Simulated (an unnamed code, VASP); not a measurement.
# Cross-check of K8Na6Si12O31 (glassy 63SiO2-16Na2O-21K2O (mol %)) between VASP and the unnamed code, part 2 of 2

Aim: how closely do two programs agree when they are given the same cell, functional and k mesh? Of the first pair: The structure shown is the start of the unnamed-code relaxation below; VASP solves that cell, so the two are compared at the walk's first step.

VASP 6.6.1 and the unnamed code.

So far. Step 3 (VASP: single point, PBE, start cell, pair 1): The run ends at a pressure of 6.11 GPa, with forces up to 6.0 eV/Å.

### Step 6. VASP: single point, PBE, relaxed cell, pair 2

Level of this step: PBE; plane waves and PAW (Si, Na_pv, K_sv, O) (VASP).

The same cell, functional and mesh now go to VASP, with its own data sets.

INCAR reads:

```
SYSTEM = K8Na6Si12O31
PREC = Accurate
ENCUT = 600
EDIFF = 1E-06
NELM = 120
ISMEAR = 0
SIGMA = 0.01
LREAL = Auto
ALGO = Normal
GGA = PE
NBANDS = 432
LORBIT = 11
LWAVE = .FALSE.
LCHARG = .FALSE.
ISIF = 2
LASPH = .TRUE.
GGA_COMPAT = .FALSE.
EFERMI = MIDGAP
NCORE = 4
```

POSCAR reads:

```
K8Na6Si12O31
1.0
   11.7528480000     -0.4028600000      0.1887920000
   -0.4028600000     12.2122110000      0.2464630000
    0.1887920000      0.2464630000     12.5627750000
Si Na K O
24 12 16 62
Direct
    0.1324700000      0.2504300000      0.0898500000
    0.3011400000      0.9644400000      0.8662100000
    0.0986100000      0.8377000000      0.2894100000
    0.3831600000      0.3290400000      0.0485600000
    0.2087300000      0.1628800000      0.4440100000
    0.4781000000      0.9529900000      0.1866600000
    0.4643600000      0.8113600000      0.9849400000
    0.5695400000      0.5317800000      0.4641400000
    0.9679900000      0.2353100000      0.9046300000
    0.6431000000      0.8863500000      0.7939900000
    0.0351100000      0.8347100000      0.5282500000
    0.2405100000      0.0553400000      0.2253400000
    0.3451400000      0.5763400000      0.0003000000
    0.7381700000      0.1231200000      0.8287700000
    0.4808000000      0.1833500000      0.8563300000
    0.9048000000      0.5602200000      0.1794400000
    0.1806900000      0.5948300000      0.7988800000
    0.6221100000      0.2608700000      0.4323600000
    0.8180800000      0.4206100000      0.9778100000
    0.9504200000      0.0735400000      0.4666200000
    0.8272700000      0.2435100000      0.6050200000
    0.8718300000      0.8105400000      0.1669700000
    0.1759100000      0.6231300000      0.2077700000
    0.2552600000      0.8223400000      0.6646600000
    0.9568100000      0.4668100000      0.7693600000
    0.3595600000      0.9684200000      0.4521600000
    0.0534900000      0.0070900000      0.0418400000
    0.4753400000      0.1634700000      0.2861300000
    0.5980600000      0.2097200000      0.0719700000
    0.7134600000      0.9502500000      0.0376300000
[... 78 atom lines left out ...]
    0.9647200000      0.8138000000      0.2672200000
    0.1230600000      0.8405300000      0.6290100000
    0.6569700000      0.2430300000      0.3098400000
    0.8677200000      0.4878200000      0.2851400000
    0.4277600000      0.2922800000      0.1610300000
    0.2778600000      0.1038100000      0.3396400000
```

KPOINTS reads:

```
Automatic mesh
0
Gamma
1 1 1
0 0 0
```

The projector-augmented-wave data sets are Si, Na_pv, K_sv and O (PBE family, release 64).

The run is started by

```console
$ mpirun -np 16 vasp_gam
```

Output:

```text
[... set-up lines as in an earlier step ...]
 entering main loop
       N       E                     dE             d eps       ncg     rms          rms(c)
DAV:   1     0.950102375153E+04    0.95010E+04   -0.40893E+05   864   0.191E+03
DAV:   2     0.533087530136E+03   -0.89679E+04   -0.85312E+04   976   0.511E+02
DAV:   3    -0.775619423896E+03   -0.13087E+04   -0.12864E+04   984   0.208E+02
DAV:   4    -0.860972083347E+03   -0.85353E+02   -0.84697E+02  1112   0.561E+01
[...]
DAV:  19    -0.745899731849E+03    0.10969E-04   -0.25305E-05  1016   0.125E-02    0.141E-02
DAV:  20    -0.745899729216E+03    0.26325E-05   -0.27070E-05  1088   0.108E-02    0.495E-03
DAV:  21    -0.745899729195E+03    0.21340E-07   -0.76982E-06   976   0.588E-03
   1 F= -.74589973E+03 E0= -.74589973E+03  d E =0.000000E+00
```

From OUTCAR (step 6):

```text
  Total       -0.2073657     -0.0917227      0.8173563     -0.2581458     -0.2911819     -0.1027243
  in kB       -0.1845874     -0.0816473      0.7275730     -0.2297895     -0.2591967     -0.0914405
  external PRESSURE =       0.1537794 kB  Pullay stress =       0.0000000 kB

 POSITION                                       TOTAL-FORCE (eV/Angst)
 -----------------------------------------------------------------------------------
      1.47297      3.02708      1.21550         0.008359     -0.080383     -0.041505
      3.31425     11.87012     11.17655         0.082550     -0.003937     -0.035750
      0.87611     10.26177      3.86087        -0.007286     -0.006984      0.029543
      4.37983      3.87591      0.76348         0.023093      0.019569     -0.075644
      2.47138      2.01447      5.65755        -0.029400     -0.040371     -0.076856
[...]
3.77080      9.92033      7.34969         0.044108     -0.003209     -0.065643
      8.15032      9.43685      9.89641         0.037588     -0.059122     -0.003804
     10.37501      4.23664      8.07567         0.020706      0.085308      0.021317
      0.58721      3.01783     10.10862         0.041188     -0.003315     -0.050908
      2.79000      8.72314      9.53093        -0.020612     -0.014274      0.009161
      8.51652      3.83612      0.83920        -0.038512     -0.049987      0.039236
      1.26485     11.72543      3.27416         0.042192     -0.012873     -0.020840
      5.08834      6.52931      6.73439        -0.068341     -0.001589      0.030020
[...]
-----------------------------------------------------------------------------------
    total drift:                               -0.012899      0.004512     -0.017272

  FREE ENERGIE OF THE ION-ELECTRON SYSTEM (eV)
  ---------------------------------------------------
  free  energy   TOTEN  =      -745.8997291947 eV

  energy  without entropy=     -745.8997291947  energy(sigma->0) =     -745.89972919

[... 1 part as in an earlier step ...]

[... 2 further parts left out ...]
[key lines of the parts left out:]
E-fermi :   2.6233
```

The run ends at a pressure of 0.02 GPa, with forces up to 0.13 eV/Å.

### Step 7. Differences

What differs besides the data sets and the points named for the pairs above, as far as they apply: the data sets hold 720 valence electrons in the unnamed code (on its default PAW (the set named soft_2) files) and 696 in VASP; the cutoff is 420 eV in the unnamed code and 600 eV in VASP (PREC = Accurate, projectors in real space). Total energies have different zeros and are not compared.

The two programs side by side:

```csv
quantity,unnamed code,VASP,difference
pressure (GPa),0.01,0.02,0.00
gap on the k mesh (eV),3.329,3.322,+0.007
```

Forces on 8 of the 114 atoms, those with the largest forces and the largest differences (eV/Å; atoms numbered as in POSCAR):

```csv
atom,"unnamed code x, y, z","VASP x, y, z"
Si6,"-0.008, -0.010, -0.029","-0.056, -0.040, -0.083"
Si10,"-0.004, -0.001, -0.009","0.030, 0.010, 0.085"
Si15,"0.008, -0.008, 0.009","0.028, -0.039, 0.094"
Si17,"0.033, 0.006, -0.007","0.128, 0.028, -0.009"
Si23,"0.011, 0.009, -0.017","0.007, 0.035, -0.113"
O59,"0.001, -0.011, 0.014","0.029, -0.045, 0.089"
O60,"-0.022, -0.014, 0.009","-0.096, 0.002, 0.053"
O75,"-0.006, -0.009, 0.016","-0.091, 0.015, 0.050"
```

The forces differ by 31 meV/Å r.m.s., where the r.m.s. force is 0.011 eV/Å in the unnamed code and 0.035 eV/Å in VASP: the atoms lie near their places of rest in the unnamed code, so a percentage would say little (all taken over all components). A gap on the mesh is an upper bound, since the band edges may lie between its points.

### Step 8. Summary of results

```yaml
r_m_s_force_difference_single_point_pbe_start_cell_pair_1: 2.5 % of the r.m.s. force
r_m_s_force_difference_single_point_pbe_relaxed_cell_pair_2: 31 meV/Å
```

What this shows: The r.m.s. force difference is 31 meV/Å (single point, PBE, relaxed cell, pair 2), beyond the 12 meV/Å picked in this series as the mark of a large difference. The data sets hold unlike numbers of valence electrons (720 in the unnamed code and 696 in VASP), so part of the differences may come from the potentials. What causes the difference of the single point, PBE, relaxed cell, pair 2 pair stays open here. Such differences can come from data sets, numerical settings and the points named under the comparisons, not from the functional's error against experiment.

[Lines on the potential files, build, host, timing and source positions are cut from VASP's logs without a mark.]

[Logs are printed without paths, hosts, clocks, repeated set-up lines and the standing remarks that a program may print on its own settings, such as how far it seeks lower states.]

[Hosts, paths, dates, database ids (printed as entryN), source tags and the programs' standing remarks are cut or masked in the printed files.]

[VASP runs that did not converge can be left out without a line of their own.]
